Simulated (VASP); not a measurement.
Input:

```yaml
crystal:
  lattice:
    - [0.00000, 2.51609, 2.51609]
    - [2.51609, 0.00000, 2.51609]
    - [2.51609, 2.51609, 0.00000]
  atoms:
    - { symbol: Eu, position: [0.00000, 0.00000, 0.00000] }
    - { symbol: O, position: [0.50000, 0.50000, 0.50000] }
```

Calculation: r2SCAN meta-GGA, VASP's PBE PAW potentials (set 64) (plane waves; VASP). Numerical set-up: 520 eV cut-off, 9×9×9 Γ-centred mesh, Gaussian smearing of 0.050 eV, potentials Eu_2 O.

The 4f electrons are frozen in the core of the lanthanide potential, so 4f levels, which can set the real gap, and their magnetism are missing.

Q: Give the stress tensor in GPa (positive for a compressed cell).

A: 
```
-6.38   0.00   0.00
 0.00  -6.38   0.00
 0.00   0.00  -6.38
```
The pressure is its mean diagonal, -6.38 GPa.

The compound is EuO in the rock salt structure. This cell is one point of a volume scan, at 1.06 of the reference volume.
